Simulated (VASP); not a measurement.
Method: PBEsol GGA, VASP's PBE PAW potentials (set 64) (plane waves; VASP).

The input files of a VASP run:

POSCAR:
```
CsGeBr3
1
    5.5333300000     0.0000000000     0.0000000000
    0.0000000000     5.5333300000     0.0000000000
    0.0000000000     0.0000000000     5.5333300000
Cs Ge Br
1 1 3
Direct
  0.0017700000   0.0033470000  -0.0011340000
  0.5037570000   0.4800960000   0.5108660000
  0.5130590000   0.5214850000  -0.0020520000
  0.0045020000   0.5103110000   0.4919650000
  0.4769130000  -0.0152380000   0.5003550000
```

KPOINTS:
```
Automatic mesh
0
Gamma
3 3 3
0 0 0
```

INCAR:
```
ALGO  =  Normal
EDIFF  =  1E-6
EDIFFG  =  -0.01
ENCUT  =  300
GGA  =  PS
IBRION  =  2
ISIF  =  3
ISMEAR  =  -1
LASPH  =  .TRUE.
LCHARG  =  .FALSE.
LMAXMIX  =  4
LREAL  =  .FALSE.
LWAVE  =  .FALSE.
NELM  =  100
NSW  =  50
PREC  =  Accurate
SIGMA  =  0.01
SYSTEM  =  CsGeBr3
```

POTCAR, in this order: Cs_sv Ge_d Br (PBE.64 set). Program: vasp_std.

At this cut-off the stress carries a Pulay error, which pulls relaxed volumes low. Energy and stress use the plane-wave basis of the starting cell.

Problem. Estimate the energy per atom (σ→0), volume per atom.

Solution. 
```
Property                                Value
---------------------  ----------------------
energy per atom (σ→0)  -332.9 kJ/mol of atoms
volume per atom                 32.10 Å³/atom
```

File OSZICAR:
```
...
       N       E                     dE             d eps       ncg     rms          rms(c)
DAV:   1    -0.172508319677E+02   -0.17834E-02   -0.16965E-01   772   0.256E+00    0.266E-01
DAV:   2    -0.172498596812E+02    0.97229E-03   -0.57676E-03   980   0.577E-01    0.146E-01
DAV:   3    -0.172492418141E+02    0.61787E-03   -0.93313E-04  1014   0.264E-01    0.452E-02
DAV:   4    -0.172492167164E+02    0.25098E-04   -0.16968E-04   984   0.932E-02    0.231E-02
DAV:   5    -0.172492163631E+02    0.35324E-06   -0.21164E-05   888   0.363E-02    0.737E-03
DAV:   6    -0.172492168667E+02   -0.50359E-06   -0.15964E-06   624   0.966E-03
  16 F= -.17249217E+02 E0= -.17249217E+02  d E =-.168703E-03
```

The structure comes from a computed database's CsGeBr3 entry; how it stands against other phases isn't given here. In the starting cell atoms are displaced from their ideal sites. This run relaxes it to a nearly cubic perovskite with Ge close to the centre of its Br octahedron. The room-temperature phase of CsGeBr3 is instead rhombohedral and polar, with Ge off-centre, so the energy and volume here aren't those of that phase. The run is one of a series of settings (EDIFFG = -0.01, IBRION = 2, ISIF = 3, NSW = 50 against the base run), some of them coarse on purpose.
